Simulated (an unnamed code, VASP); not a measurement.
# Cross-check of Pb between VASP and the unnamed code, part 3 of 3

Aim: how closely do two programs agree when they are given the same cell, functional and k mesh? The cell is taken from a series of runs on this material, whose earlier steps may have relaxed, scaled, displaced or heated it; both programs get it as it stands.

VASP 6.6.1 and the unnamed code.

So far: Starting point; VASP: zone-centre phonons, PBEsol.

### Step 3. The unnamed code: zone-centre phonons, PBEsol

Level of this step: the unnamed code beside VASP: Kohn-Sham DFT, plane waves, PBEsol (unnamed code).

The unnamed code runs on its PAW soft_1 files.

The same cell, functional, mesh and smearing now go to the unnamed code, which takes its cutoff from its data sets.

Contents of input.yaml:

```yaml
crystal:
  lattice:
    - [3.5064847145, 0.0, 0.0]
    - [-1.7532423573, 3.0367048408, 0.0]
    - [0.0, 0.0, 46.663035132]
  atoms:
    - { symbol: Pb, position: [0.0, 0.0, 0.1444756222] }
    - { symbol: Pb, position: [0.3333333333, 0.6666666667, 0.2011717266] }
    - { symbol: Pb, position: [0.6666666667, 0.3333333333, 0.2617868719] }
    - { symbol: Pb, position: [0.0, 0.0, 0.3224020172] }
    - { symbol: Pb, position: [0.3333333333, 0.6666666667, 0.3790981216] }
  periodic: [true, true, false]
kpoints:
  mp_grid: { grid: [12, 12, 1] }
hamiltonian:
  xc: pbesol
  pseudopotentials: { kind: paw, paw: { folder: soft_1 }, xc_functional: pbe }
scf:
  occupations: { method: methfessel_paxton, width: 0.2 }
output:
  eigenvalues: true
phonons:
  method: dfpt
  qmesh: [3, 3, 1]
  temperatures: { t_max: 1000, t_step: 50 }
  qpath:
    path:
      - [0.0, 0.0, 0.0]
      - [0.5, 0.0, 0.0]
      - [0.33333333, 0.33333333, 0.0]
      - [0.0, 0.0, 0.0]
    npoints: 10
```

The run is started by

```console
dft run input.yaml --threads 4 --pin off --max-ram 16384MiB --backend cpu --events-out ev --progress --plain --runs-dir out
```

Numbers of over 12 decimals in the logs are rounded to 6 here.

The log of the run:

```text
Warning: crystal.symmetry: narrowed to the stabiliser of the run's FFT grids — unitary ops 12 → 6. A phonons.method: dfpt run fills in the rows of the dynamical matrix that it does not solve by its symmetry operations, which is exact only for operations that map its FFT grids onto themselves: filled in by any other, the frequencies could depend on the order in which like atoms are typed, or, by more than the grids' own error, on where the crystal sits among the grids' points. Excluded: 6 operations. The run can therefore solve more perturbations, solve them on more k-points, or both, and cost more. [rest of the remark cut]
Engine: dft, aarch64-unknown-linux-gnu
Pseudopotentials: kind: paw
Pseudopotential: Pb, paw, valence charge 14, recommended cutoff 420 eV (normal), soft_1/Pb.paw
Functional definition: PBEsol
  exchange = pbesol_x
  correlation = pbesol_c
Crystal: 5 atoms, lattice volume = 496.875 Å³
Basis set: ecut = 420 eV, 9629 PW (Γ), exchange–correlation on 48×48×640 points (8 copies of the dense FFT grid, shifted against one another)
Bands: 42, of which v1, the nominal top of the filled ones, is band 35 counted from 1 (34 counted from 0)
Symmetry: 12 space group operations
k-points: 19 of 144 (irreducible under 6 space group operations, time reversal used)
Non-local potential: Pb, projectors of the file, l = 0: 2, l = 1: 2, l = 2: 2, l = 3: 1
PAW form: soft (Blöchl's): semilocal exchange-correlation on the pseudo side does not see the compensation charge
PAW frozen core: Pb, regenerated for the run's functional, and the local potential with it (the file was generated under x = pbe(κ = 0.804, μ = 0.219515), c = pbe(β = 0.066725))
PAW one-centre angular grid: Pb, 590 points (default); XC on 64 Gauss nodes
Initial density: superposition of atomic densities (neutral atoms: chi_scale 0, normalization atom)
Initial wavefunctions: pseudopotential atomic-orbital guess
Functional: x = pbesol(κ = 0.804, μ = 0.123457), c = pbesol(β = 0.046)
iter 1 solved again at ethr=1.54e-3 eV; its pass at ethr=3.10e-3 eV (dr2=1.08e0 eV) is discarded
SCF iter   1: F=—  HF=-58785.493946 eV  |F-HF|=—  |Δ(HF+E_count)|=         —  Δρ=5.84e-3  dr2=1.13e0  ethr=1.54e-3  ⟨swp⟩=1.2  Hψ=5725  notcnv=0
preconditioner: auto → LDOS  [metal: Δε(μ)=0.124 eV  Ē_g=15.690 eV  σ=0.200 eV  W_gap=0.46  n_scr=28 (ndim 8)  ℏωp=13.9 eV  f_vac=0.666  D(μ)=2.20/eV (n_scr^D=12)  β→1.0]
SCF iter   2: F=—  HF=-58785.347322 eV  |F-HF|=—  |Δ(HF+E_count)|=   1.47e-1  S|Δr|=    0.00e0  Δρ=4.44e-3  dr2=4.47e-1  ethr=1.54e-3  ⟨swp⟩=4.4  Hψ=2122  notcnv=0  defer=13
SCF iter   3: F=—  HF=-58785.300993 eV  |F-HF|=—  |Δ(HF+E_count)|=   4.63e-2  S|Δr|=    0.00e0  Δρ=1.20e-3  dr2=2.30e-2  ethr=6.39e-4  ⟨swp⟩=3.4  Hψ=2019  notcnv=0  defer=21
SCF iter   4: F=—  HF=-58785.296572 eV  |F-HF|=—  |Δ(HF+E_count)|=   4.42e-3  S|Δr|=    0.00e0  Δρ=4.25e-4  dr2=2.06e-3  ethr=3.29e-5  ⟨swp⟩=3.2  Hψ=1950  notcnv=0  defer=24
SCF iter   5: F=—  HF=-58785.296319 eV  |F-HF|=—  |Δ(HF+E_count)|=   2.53e-4  S|Δr|=    0.00e0  Δρ=1.20e-4  dr2=1.60e-4  ethr=2.95e-6  ⟨swp⟩=2.8  Hψ=1731  notcnv=0  defer=24
SCF iter   6: F=—  HF=-58785.296310 eV  |F-HF|=—  |Δ(HF+E_count)|=   8.28e-6  S|Δr|=    0.00e0  Δρ=2.12e-5  dr2=3.93e-6  ethr=2.29e-7  ⟨swp⟩=3.1  Hψ=1832  notcnv=0  defer=24
SCF iter   7: F=—  HF=-58785.296380 eV  |F-HF|=—  |Δ(HF+E_count)|=   6.99e-5  S|Δr|=    0.00e0  Δρ=5.83e-6  dr2=3.65e-7  ethr=5.62e-9  ⟨swp⟩=3.5  Hψ=2100  notcnv=0  defer=24
SCF iter   8: F=—  HF=-58785.296380 eV  |F-HF|=—  |Δ(HF+E_count)|=   1.40e-7  S|Δr|=    0.00e0  Δρ=1.66e-6  dr2=2.32e-8  ethr=5.22e-10  ⟨swp⟩=3.4  Hψ=1884  notcnv=0  defer=24
SCF iter   9: F=—  HF=-58785.296381 eV  |F-HF|=—  |Δ(HF+E_count)|=   4.91e-8  S|Δr|=    0.00e0  Δρ=4.66e-7  dr2=8.15e-10  ethr=3.32e-11  ⟨swp⟩=3.3  Hψ=1700  notcnv=0  defer=24
SCF iter  10: F=—  HF=-58785.296381 eV  |F-HF|=—  |Δ(HF+E_count)|=   5.50e-9  S|Δr|=    0.00e0  Δρ=7.89e-8  dr2=4.94e-11  ethr=1.16e-12  ⟨swp⟩=3.3  Hψ=2014  notcnv=0  defer=23
SCF iter  11: F=-58785.296381 eV  HF=-58785.296381 eV  |F-HF|=0.00e0  |Δ(HF+E_count)|=  5.38e-10  S|Δr|=    0.00e0  Δρ=2.94e-8  dr2=3.57e-12  ethr=1.00e-12  ⟨swp⟩=20.2  Hψ=6858  notcnv=0
SCF 1 converged in 11 iterations: F = -58785.296381 eV  dr2 = 3.57e-12
  greatest PAW one-centre occupation: 0.978 electrons in one spin orbital (limit 2), on the Pb atom at site 4 (counted from 0), in its partial waves of l = 2
phonons: the bands overlap, so this run is a metal and interpolates without the dipole-dipole term. If the crystal is really an insulator or semiconductor, its LO-TO splitting is missing
NSCF: frozen V_eff on 19 k-points
NSCF: frozen V_eff on 43 k-points
DFPT response loops at q = (0, 0, 0) (fractional): preconditioner auto → none (partly filled bands, converged f_vac=0.673); β = 0.50; Broyden in place of MSR1
NSCF: frozen V_eff on 156 k-points
DFPT response loops at q = (0, 0.333333, 0) (fractional): mixed as the last ones told, above
NSCF: frozen V_eff on 156 k-points
DFPT response loops at q = (0.333333, 0.333333, 0) (fractional): mixed as the last ones told, above
SCF converged after 11 iterations
Stability not checked: this state was not tested for a lower state beside it, because cold or Methfessel-Paxton smearing, or corrected tetrahedra, fill the levels in a way that the test cannot read (fill_not_monotonic; see scf.lower_state_search)
Free energy (F): -58785.296381 eV
Harris-Foulkes:  -58785.296381 eV  (|F-HF|=0.00e0)
Internal energy: -58785.299280 eV  (E = F + TS)
E sigma→0 (E₀):  -58785.297105 eV
Entropy (-TS):   0.002900 eV (0.580 meV/atom)
Fermi energy:    -3.604459 eV
--- Per-component energies (eV) ---
  E_band       = -1204.386786
  E_kinetic    = 1467.677415
  E_local      = -302069.259731  (includes V_loc(G=0)·N_el)
  E_nonlocal   = 1536.385240
  E_hartree    = 149952.211539
  E_xc         = -1020.956680
  E_vxc        = -690.595694  (∫ρ·V_xc dr)
  E_paw        = -51215.006879  (= ΣΔE_a)
  E_vpaw       = -1353.016888  (= ΣTr[D̂ρ^β])
  E_aug_tail   = -0.000038  (compensation charges beyond the density's cutoff)
  E_ewald      = 142563.339003
  E_core_change = 0.310851  (= ΣΔE_core)
  E_smearing   = 0.002900  (= −TS)
  E_closure    = -0.000000  (closes the sum)
  Σ components = -58785.296381   (vs F -58785.296381, Δ=0.00e0)
--- Band table (eV; the first three rows and the last of 19) ---
  k-point 0: bands = [... 31 lower, -5.7042, -3.4812, -1.3295 (-1.3296°), -0.2962 (-0.3065°), 0.1690, 0.6672, 1.1007, 1.8147, ... 3 higher]
  k-point 1: bands = [... 31 lower, -5.5908, -3.4074, -1.2839 (-1.2839°), -0.2061 (-0.2150°), 0.2299 (0.1099°?), 0.4992, 0.7323, 0.8553, ... 3 higher]
  k-point 2: bands = [... 31 lower, -5.2724, -3.2949, -1.7637, -1.5932, -0.8077 (-0.8077°), -0.6168 (-0.6169°), 0.0932 (0.0870°), 0.4167, ... 3 higher]
  k-point 18: bands = [... 31 lower, -6.1461, -6.1461, -5.8269, -5.2964, -5.2964, -4.4792, -4.1973, -4.1973, ... 3 higher]
  ° read free of the cell's end (the report's vacuum.weakly_bound_levels)
  °? not known for the slab's own: over its row's bound_up_to_ev there, or no deeper under its free states than its continued_xc_part_ev in size
--- Phonons (Γ-DFPT): 10 representative perturbations + reference (Σ response iterations 35) ---
  ASR residual: 1.849e-4 → 0.000e0 eV/Å²; symmetrization residual: 3.533e-5 eV/Å²
  The last average, over the group as it would stand without the narrowing to the FFT grids, took up to 9.164e-6 eV/Å² of the zone centre's force constants
  ASR residual per site (eV/Å²): 1.72e-4 1.07e-4 1.05e-4 1.23e-4 1.85e-4
  Γ frequencies (cm⁻¹): 0.00 0.00 0.00 10.66 10.66 24.94 24.94 30.82 37.57 37.57 40.00 40.00 53.65 77.53 84.42
--- Phonons (arbitrary-q DFPT): 3 irreducible q on the 3×3×1 mesh ---
  q = [0.0000, 0.0000, 0.0000] (star 1, of the zone-centre solve; hermiticity 2.19e-5, symmetrization 4.38e-11, taken by the last average 2.83e-6): -0.00 0.00 0.00 10.66 10.66 24.94 24.94 30.82 37.57 37.57 40.00 40.00 53.65 77.53 84.42
  q = [0.0000, 0.3333, 0.0000] (star 6, 15 solved perturbations on 78 of 144 k-point pairs; hermiticity 9.77e-5, symmetrization 2.42e-7, taken by the last average 4.92e-5): 14.78 25.71 30.07 38.20 38.85 40.92 46.29 46.65 49.23 52.75 60.94 67.61 72.71 82.28 84.70
  q = [0.3333, 0.3333, 0.0000] (star 2, 10 solved perturbations in 545 linear systems a pass and spin channel, the states on 78 of 144 k-point pairs; hermiticity 9.16e-5, symmetrization 6.71e-6, taken by the last average 1.34e-5): 35.69 45.54 45.54 45.93 47.55 47.55 53.03 61.98 64.28 64.28 64.80 74.06 74.06 79.58 79.58
  sum rule: each row above includes the acoustic sum rule's correction from the zone centre's row sums; it moved no ω² by more than (0.49 cm⁻¹)²
  mesh force constants: q→R imaginary residual 0.00e0; ASR residual 1.849e-4 → 0.000e0 eV/Å²; symmetrization residual 3.553e-15 eV/Å²
  interpolated dispersion: 31 rows × 15 modes
  density of states and harmonic sums: on the 21×21×1 q-mesh, interpolated from the force constants of a 3×3×1 supercell (no non-analytic term)
  largest difference from the sums on the solved wave vectors: F 3.99e-2 eV, S 5.16e-5 and C_V 1.17e-5 eV/K
  zero-point energy: 0.046713 eV/cell   skipped modes (ω ≤ 0): 13, of them read as no rigid motion or as one in doubt: 10 (1.905e-1 modes/cell left out, lowest -8.11 cm⁻¹)   left out of the sums: 1.32e-2 of the cell's modes: C_V's classical limit lies that fraction below 3 k_B per atom; for a crystal, a wire or a layer, F and S can be off by more, and a phonons.interpolated_qmesh denser along its periods is the remedy for the sampling
```

It took 21 min on 4 threads of Arm Neoverse V2, shared host; peak memory 4 GiB.

In the SCF lines HF is the Harris–Foulkes energy and dr2 the Hartree energy of the density residual, in eV; the loop may stop once dr2 is under the threshold and the program's other checks hold. Hψ counts applications of the Hamiltonian.

### Step 4. Differences

Known differences besides the potentials themselves: the unnamed code cuts the interaction across the vacuum, VASP repeats the sheet without a dipole correction; VASP's run holds the zone centre alone; the cutoff is 420 eV in the unnamed code and 500 eV in VASP; the unnamed code makes its cores anew for this functional, VASP keeps those of its PBE data sets. Total energies have different zeros and are not compared.

Compared:

```csv
quantity,unnamed code,VASP,difference
optical mode 1 to 2 (cm⁻¹),10.7,10.6,0.0
optical mode 3 to 4 (cm⁻¹),24.9,24.9,0.0
optical mode 5 (cm⁻¹),30.8,31.3,-0.4
optical mode 6 to 7 (cm⁻¹),37.6,37.4,+0.2
optical mode 8 to 9 (cm⁻¹),40.0,40.0,0.0
optical mode 10 (cm⁻¹),53.6,54.5,-1.64 %
optical mode 11 (cm⁻¹),77.5,77.7,-0.19 %
optical mode 12 (cm⁻¹),84.4,84.8,-0.45 %
```

Modes are paired by rising frequency, not by their patterns, so a pair may set unlike modes beside each other; they are those without the splitting of longitudinal modes. Where the cell holds vacuum, a pressure given here is an average over it and none of the material.

### Step 5. Results

```json
{"r.m.s. difference of the optical zone-centre modes, each program's sorted by frequency (zone-centre phonons, PBEsol)": "0.32 cm⁻¹", "difference in optical mode 10 (zone-centre phonons, PBEsol)": "-1.6 %"}
```

The r.m.s. difference of the optical zone-centre modes, each program's sorted by frequency is 0.32 cm⁻¹ (zone-centre phonons, PBEsol). Among the rows given in per cent, the largest difference of the zone-centre phonons, PBEsol pair is in optical mode 10, -1.6 %. Such differences can come from data sets, numerical settings and the points named under the comparisons, not from the functional's error against experiment.

[Lines on the potential files, build, host, timing and source positions are cut from VASP's logs without a mark.]

[Logs are printed without paths, hosts, clocks, repeated set-up lines and the standing remarks that a program may print on its own settings, such as how far it seeks lower states.]

[Hosts, paths, dates, database ids (printed as entryN), source tags and the programs' standing remarks are cut or masked in the printed files.]

[VASP runs that did not converge can be left out without a line of their own.]
